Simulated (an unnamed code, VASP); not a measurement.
# HC2 (zigzag C ribbon N=2 H edges): VASP beside the unnamed code, part 2 of 2

Aim: how closely do two programs agree when they are given the same cell, functional and k mesh? Of the first pair: The structure shown is the start of the unnamed-code relaxation below; VASP solves that cell, so the two are compared at the walk's first step.

VASP 6.6.1 and the unnamed code.

So far: Starting point; the unnamed code: relaxation, PBE.

### Step 3. VASP: single point, PBE, start cell, pair 1

Level of this step: PBE, spin-polarised from an antiferromagnetic start; plane waves and PAW (H, C) (VASP).

The same cell, functional, mesh and smearing now go to VASP, with its own data sets.

Lines of VASP's logs that name or quote its potential files are left out.

INCAR

```
SYSTEM = HC2
PREC = Accurate
ENCUT = 520
EDIFF = 1E-06
NELM = 200
ISMEAR = -1
SIGMA = 0.05
LREAL = .FALSE.
ALGO = Normal
GGA = PE
NBANDS = 18
ISPIN = 2
MAGMOM = -0 0 0.04 -0.04 -0.02 0.02
LORBIT = 11
LWAVE = .FALSE.
LCHARG = .FALSE.
ISIF = 2
LASPH = .TRUE.
GGA_COMPAT = .FALSE.
KPAR = 2
```

POSCAR

```
HC2
1.0
   11.9800000000      0.0000000000      0.0000000000
    0.0000000000      7.0000000000      0.0000000000
    0.0000000000      0.0000000000      2.4595120000
H C
2 4
Direct
    0.2921535893      0.5000000000      0.0000000000
    0.7078464107      0.5000000000      0.0000000000
    0.3814691152      0.5000000000      0.0000000000
    0.6185308848      0.5000000000      0.0000000000
    0.4407345576      0.5000000000      0.5000000000
    0.5592654424      0.5000000000      0.5000000000
```

KPOINTS

```
Automatic mesh
0
Gamma
1 1 33
0 0 0
```

Potentials, in the order of the species: H and C (PBE family, release 64).

Command:

```bash
mpirun -np 2 vasp_std
```

Numbers of over 12 decimals in the logs are rounded to 6 here.

What it wrote:

```text
[banner, memory and clock lines left out]
running    2 mpi-ranks, on    1 nodes
 distrk:  each k-point on    1 cores,    2 groups
 distr:  one band on    1 cores,    1 groups

 POSCAR found type information on POSCAR H C
 POSCAR found :  2 types and       6 ions
 LDA part: xc-table for (Slater+PW92), standard interpolation
 POSCAR, INCAR and KPOINTS ok, starting setup
 FFT: planning ... GRIDC
 FFT: planning ... GRID_SOFT
 FFT: planning ... GRID
 WAVECAR not read
 entering main loop
       N       E                     dE             d eps       ncg     rms          rms(c)
DAV:   1     0.120262816940E+03    0.12026E+03   -0.65495E+03  1224   0.734E+02
DAV:   2    -0.287660741851E+02   -0.14903E+03   -0.13460E+03  1814   0.167E+02
DAV:   3    -0.467853468308E+02   -0.18019E+02   -0.17930E+02  1572   0.671E+01
DAV:   4    -0.471779436559E+02   -0.39260E+00   -0.39172E+00  1704   0.125E+01
DAV:   5    -0.471874278019E+02   -0.94841E-02   -0.94785E-02  1684   0.181E+00    0.103E+01
DAV:   6    -0.443337921745E+02    0.28536E+01   -0.27276E+00  1604   0.859E+00    0.578E+00
DAV:   7    -0.433519500996E+02    0.98184E+00   -0.25923E+00  1596   0.823E+00    0.188E+00
DAV:   8    -0.433084472718E+02    0.43503E-01   -0.12019E-01  1660   0.174E+00    0.380E-01
DAV:   9    -0.433031625045E+02    0.52848E-02   -0.22227E-02  1494   0.712E-01    0.208E-01
DAV:  10    -0.433011156367E+02    0.20469E-02   -0.84537E-03  1398   0.463E-01    0.136E-01
DAV:  11    -0.432999565764E+02    0.11591E-02   -0.87757E-03  1338   0.425E-01    0.911E-02
DAV:  12    -0.433004498664E+02   -0.49329E-03   -0.87154E-04  1298   0.178E-01    0.585E-02
DAV:  13    -0.433003491510E+02    0.10072E-03   -0.11611E-03  1366   0.139E-01    0.355E-02
DAV:  14    -0.433008490220E+02   -0.49987E-03   -0.67675E-04  1406   0.126E-01    0.242E-02
DAV:  15    -0.433051002989E+02   -0.42513E-02   -0.57654E-04  1288   0.104E-01    0.117E-02
DAV:  16    -0.433055013410E+02   -0.40104E-03   -0.11555E-04  1380   0.444E-02    0.809E-03
DAV:  17    -0.433055516339E+02   -0.50293E-04   -0.22252E-05  1398   0.206E-02    0.487E-03
DAV:  18    -0.433059592183E+02   -0.40758E-03   -0.27622E-05  1378   0.211E-02    0.206E-03
DAV:  19    -0.433060341223E+02   -0.74904E-04   -0.61411E-06  1486   0.100E-02    0.970E-04
DAV:  20    -0.433060408864E+02   -0.67641E-05   -0.43855E-07  1368   0.302E-03    0.633E-04
DAV:  21    -0.433060451297E+02   -0.42433E-05   -0.37472E-07  1140   0.239E-03    0.320E-04
DAV:  22    -0.433060463717E+02   -0.12420E-05   -0.63505E-08  1160   0.107E-03    0.180E-04
DAV:  23    -0.433060479276E+02   -0.15559E-05   -0.98400E-08   992   0.941E-04    0.948E-05
DAV:  24    -0.433060482474E+02   -0.31978E-06   -0.44400E-08  1044   0.532E-04
   1 F= -.43306048E+02 E0= -.43305793E+02  d E =-.510343E-03  mag=    -0.0000
```

OUTCAR, selected parts (step 3):

```text
ion  position               nearest neighbor table
   1  0.292  0.500  0.000-   3 1.07
   2  0.708  0.500  0.000-   4 1.07
   3  0.381  0.500  0.000-   1 1.07   5 1.42   5 1.42
   4  0.619  0.500  0.000-   2 1.07   6 1.42   6 1.42
   5  0.441  0.500  0.500-   3 1.42   3 1.42   6 1.42
   6  0.559  0.500  0.500-   4 1.42   4 1.42   5 1.42

  LATTYP: Found a simple orthorhombic cell.
 ALAT       =     2.4595120000
 B/A-ratio  =     2.8460930461
 C/A-ratio  =     4.8708849560

 Subroutine GETGRP returns: Found  8 space group operations
 (whereof  8 operations were pure point group operations)

The static configuration has the point symmetry D_2h.

 Found     17 irreducible k-points:

   k-points           NKPTS =     17   k-points in BZ     NKDIM =     17   number of bands    NBANDS=     18

   dimension x,y,z NGX =    90 NGY =   54 NGZ =   18
   dimension x,y,z NGXF=   180 NGYF=  108 NGZF=   36

   ENCUT  =  520.0 eV  38.22 Ry    6.18 a.u.  22.27 13.02  4.57*2*pi/ulx,y,z

   NELECT =      18.0000    total number of electrons

 k-points in reciprocal lattice and weights: Automatic mesh
   0.00000000  0.00000000  0.00000000       0.030
   0.00000000  0.00000000  0.03030303       0.061
   0.00000000  0.00000000  0.06060606       0.061
   0.00000000  0.00000000  0.09090909       0.061
   0.00000000  0.00000000  0.12121212       0.061
   0.00000000  0.00000000  0.15151515       0.061
   0.00000000  0.00000000  0.18181818       0.061
   0.00000000  0.00000000  0.21212121       0.061
   0.00000000  0.00000000  0.24242424       0.061
[...]
0.00000000  0.00000000  0.45454545       0.061
   0.00000000  0.00000000  0.48484848       0.061

 average (electrostatic) potential at core
       1 -40.8815       2 -40.8815       3 -57.2620       4 -57.2620       5 -57.4933
       6 -57.4933

 E-fermi :  -2.2133

 spin component 1
 k-point     1 :       0.0000    0.0000    0.0000
  band No.  band energies     occupation
    ...
      5      -8.6692      1.00000
      6      -7.5762      1.00000
      7      -6.4857      1.00000
      8      -6.1254      1.00000
      9      -5.8315      1.00000
     10       0.6239      0.00000
     11       0.9930      0.00000
     12       1.3322      0.00000
     13       1.5300      0.00000
     14       3.3236      0.00000
    ...

 k-point     2 :       0.0000    0.0000    0.0303
  band No.  band energies     occupation
    ...
      5      -8.6498      1.00000
      6      -7.6527      1.00000
      7      -6.4915      1.00000
      8      -6.1057      1.00000
      9      -5.9011      1.00000
     10       0.6435      0.00000
     11       0.9952      0.00000
     12       1.3531      0.00000
     13       1.5515      0.00000
     14       3.3459      0.00000
    ...

 k-point     3 :       0.0000    0.0000    0.0606
  band No.  band energies     occupation
    ...
      5      -8.5916      1.00000
      6      -7.8729      1.00000
      7      -6.5121      1.00000
      8      -6.1032      1.00000
      9      -6.0468      1.00000
     10       0.7022      0.00000
     11       0.9999      0.00000
     12       1.4156      0.00000
     13       1.6156      0.00000
     14       3.4122      0.00000
    ...

 k-point     4 :       0.0000    0.0000    0.0909
  band No.  band energies     occupation
    ...
      5      -8.4948      1.00000
      6      -8.2142      1.00000
      7      -6.5529      1.00000
      8      -6.4193      1.00000
      9      -5.9487      1.00000
     10       0.7994      0.00000
     11       1.0022      0.00000
     12       1.5190      0.00000
     13       1.7224      0.00000
     14       3.5218      0.00000
    ...

 k-point     5 :       0.0000    0.0000    0.1212
  band No.  band energies     occupation
    ...
      5      -8.6491      1.00000
      6      -8.3597      1.00000
      7      -6.8246      1.00000
      8      -6.6184      1.00000
      9      -5.8119      1.00000
     10       0.9343      0.00000
     11       0.9934      0.00000
     12       1.6626      0.00000
     13       1.8713      0.00000
     14       3.6735      0.00000
    ...

 k-point     6 :       0.0000    0.0000    0.1515
  band No.  band energies     occupation
    ...
      5      -9.1500      1.00000
      6      -8.1867      1.00000
      7      -7.2903      1.00000
      8      -6.7121      1.00000
      9      -5.6366      1.00000
     10       0.9613      0.00000
     11       1.1060      0.00000
     12       1.8453      0.00000
     13       2.0623      0.00000
     14       3.8667      0.00000
    ...

  Total        1.6714381      0.0714857     -0.7062597      0.0000000      0.0000000      0.0000000
  in kB       12.9836585      0.5552978     -5.4861946      0.0000000      0.0000000      0.0000000
  external PRESSURE =       2.6842539 kB  Pullay stress =       0.0000000 kB

  energy-cutoff  :      520.00
  volume of cell :      206.25
      direct lattice vectors                 reciprocal lattice vectors
    11.980000000  0.000000000  0.000000000     0.083472454  0.000000000  0.000000000
     0.000000000  7.000000000  0.000000000     0.000000000  0.142857143  0.000000000
     0.000000000  0.000000000  2.459512000     0.000000000  0.000000000  0.406584721

 POSITION                                       TOTAL-FORCE (eV/Angst)
 -----------------------------------------------------------------------------------
      3.50000      3.50000      0.00000        -0.726804      0.000000      0.000000
      8.48000      3.50000      0.00000         0.726804      0.000000      0.000000
      4.57000      3.50000      0.00000         1.743602     -0.000000      0.000000
      7.41000      3.50000      0.00000        -1.743602     -0.000000     -0.000000
      5.28000      3.50000      1.22976        -2.160129      0.000000      0.000000
      6.70000      3.50000      1.22976         2.160129      0.000000      0.000000
 -----------------------------------------------------------------------------------
    total drift:                               -0.000000     -0.000000      0.000000

  FREE ENERGIE OF THE ION-ELECTRON SYSTEM (eV)
  ---------------------------------------------------
  free  energy   TOTEN  =       -43.3060482474 eV

  energy  without entropy=      -43.3055379041  energy(sigma->0) =      -43.30579308

 total charge
# of ion       s       p       d       tot
------------------------------------------
    1        0.662   0.051   0.000   0.712
    2        0.662   0.051   0.000   0.712
    3        0.866   1.757   0.000   2.623
    4        0.866   1.757   0.000   2.623
    5        0.865   1.783   0.000   2.647
    6        0.865   1.783   0.000   2.647
--------------------------------------------------
tot          4.786   7.180   0.000  11.966

 magnetization (x)
# of ion       s       p       d       tot
------------------------------------------
    1       -0.003   0.002   0.000  -0.001
    2        0.003  -0.002   0.000   0.001
    3        0.006   0.098   0.000   0.104
    4       -0.006  -0.098   0.000  -0.104
    5       -0.004  -0.036   0.000  -0.040
    6        0.004   0.036   0.000   0.040
--------------------------------------------------
tot          0.000   0.000   0.000   0.000

[... 1 further part left out ...]
```

### Step 4. Side by side

Known differences besides the potentials themselves: VASP starts from the moments at which the unnamed code ended; the cutoff is 420 eV in the unnamed code and 520 eV in VASP. Total energies have different zeros and are not compared.

Forces (eV/Å; atoms numbered as in POSCAR):

```
atom       unnamed x, y, z          VASP x, y, z
  H1  -0.712, 0.000, 0.000  -0.727, 0.000, 0.000
  H2   0.712, 0.000, 0.000   0.727, 0.000, 0.000
  C3   1.776, 0.000, 0.000   1.744, 0.000, 0.000
  C4  -1.776, 0.000, 0.000  -1.744, 0.000, 0.000
  C5  -2.164, 0.000, 0.000  -2.160, 0.000, 0.000
  C6   2.164, 0.000, 0.000   2.160, 0.000, 0.000
```

The forces differ by 12 meV/Å r.m.s., which is 1.3 % of the r.m.s. force of 0.957 eV/Å (both taken over all components). Moments aren't recorded for both runs of this pair, so they may hold unlike magnetic states.

### Step 5. The unnamed code: relaxation, PBE

This run makes the geometry at which the two programs are then compared. The cell compared in this pair holds 206.53 Å³, against 206.25 Å³ for the pair before.

The structure compared here is the end of the unnamed-code relaxation.

This is the run of step 2 again, met here at its other cell.

### Step 6. VASP: single point, PBE, cell relaxed in part, pair 2

The same cell, functional, mesh and smearing now go to VASP, with its own data sets.

INCAR, as its differences from that of step 3:

```diff
@@ -2,3 +2,3 @@
 PREC = Accurate
-ENCUT = 520
+ENCUT = 600
 EDIFF = 1E-06
```

POSCAR

```
HC2
1.0
   11.9800000000      0.0000000000      0.0000000000
    0.0000000000      7.0000000000      0.0000000000
    0.0000000000      0.0000000000      2.4628266608
H C
2 4
Direct
    0.2913270039      0.5000000000      0.0000000000
    0.7086729914      0.5000000000      0.0000000000
    0.3825366556      0.5000000000      0.0000000000
    0.6174633396      0.5000000000      0.0000000000
    0.4390017369      0.5000000000      0.5000000000
    0.5609982584      0.5000000000      0.5000000000
```

KPOINTS is that of step 3.

Command:

```bash
mpirun -np 2 vasp_std
```

What it wrote:

```text
[... set-up lines as in an earlier step ...]
 entering main loop
       N       E                     dE             d eps       ncg     rms          rms(c)
DAV:   1     0.129876643298E+03    0.12988E+03   -0.69694E+03  1224   0.816E+02
DAV:   2    -0.283292245338E+02   -0.15821E+03   -0.14461E+03  1918   0.174E+02
DAV:   3    -0.468266781205E+02   -0.18497E+02   -0.18392E+02  1566   0.686E+01
DAV:   4    -0.472321297523E+02   -0.40545E+00   -0.40447E+00  1712   0.128E+01
[...]
DAV:  22    -0.433893130209E+02   -0.16288E-05   -0.11195E-07  1042   0.128E-03    0.201E-04
DAV:  23    -0.433893146365E+02   -0.16156E-05   -0.14893E-07   988   0.998E-04    0.113E-04
DAV:  24    -0.433893148736E+02   -0.23709E-06   -0.35559E-08  1108   0.476E-04
   1 F= -.43389315E+02 E0= -.43388909E+02  d E =-.812460E-03  mag=    -0.0000
```

OUTCAR, selected parts (step 6):

```text
  Total       -0.0030038      0.0378810      0.0377992      0.0000000      0.0000000      0.0000000
  in kB       -0.0233017      0.2938616      0.2932270      0.0000000      0.0000000      0.0000000
  external PRESSURE =       0.1879290 kB  Pullay stress =       0.0000000 kB

 POSITION                                       TOTAL-FORCE (eV/Angst)
 -----------------------------------------------------------------------------------
      3.49010      3.50000      0.00000        -0.013781      0.000000      0.000000
      8.48990      3.50000      0.00000         0.013781     -0.000000      0.000000
      4.58279      3.50000      0.00000        -0.025701     -0.000000      0.000000
      7.39721      3.50000      0.00000         0.025701      0.000000      0.000000
      5.25924      3.50000      1.23141         0.006449      0.000000      0.000000
      6.72076      3.50000      1.23141        -0.006449      0.000000      0.000000
 -----------------------------------------------------------------------------------
    total drift:                                0.000041      0.000000      0.000000

  FREE ENERGIE OF THE ION-ELECTRON SYSTEM (eV)
  ---------------------------------------------------
  free  energy   TOTEN  =       -43.3893148736 eV

  energy  without entropy=      -43.3885024133  energy(sigma->0) =      -43.38890864

 magnetization (x)
# of ion       s       p       d       tot
------------------------------------------
    1       -0.003   0.001   0.000  -0.001
    2        0.003  -0.001   0.000   0.001
    3        0.005   0.087   0.000   0.093
    4       -0.005  -0.087   0.000  -0.093
    5       -0.003  -0.033   0.000  -0.037
    6        0.003   0.033   0.000   0.037
--------------------------------------------------
tot          0.000   0.000   0.000   0.000

[... 1 part as in an earlier step ...]

[... 2 further parts left out ...]
[key lines of the parts left out:]
E-fermi :  -2.2939
```

### Step 7. Comparison

What differs besides the data sets and the points named for the pairs above, as far as they apply: the cutoff is 420 eV in the unnamed code and 600 eV in VASP; the unnamed code's pressure holds a Pulay correction, VASP's none; site moments are counted in spheres of each program's own size. Total energies have different zeros and are not compared.

Compared:

```
         quantity  unnamed  VASP  difference
   pressure (GPa)    0.02   0.02        0.00
moment on C4 (μB)   -0.04  -0.09       +0.06
moment on C3 (μB)    0.04   0.09       -0.06
```

The largest component of a force difference here is 27 meV/Å.

### Step 8. What came out

```
r.m.s. force difference (single point, PBE, start cell, pair 1)              : 1.3 % of the r.m.s. force
difference in moment on C4 (single point, PBE, cell relaxed in part, pair 2) : 0.058 μB
r.m.s. force difference (single point, PBE, cell relaxed in part, pair 2)    : 10 meV/Å
```

**Reading.** The r.m.s. force difference is 10 meV/Å (single point, PBE, cell relaxed in part, pair 2), within the 12 meV/Å picked in this series as the mark of a large difference. Such differences can come from data sets, numerical settings and the points named under the comparisons, not from the functional's error against experiment.

[Lines on the potential files, build, host, timing and source positions are cut from VASP's logs without a mark.]

[Logs are printed without paths, hosts, clocks, repeated set-up lines and the standing remarks that a program may print on its own settings, such as how far it seeks lower states.]

[Hosts, paths, dates, database ids (printed as entryN), source tags and the programs' standing remarks are cut or masked in the printed files.]

[VASP runs that did not converge can be left out without a line of their own.]
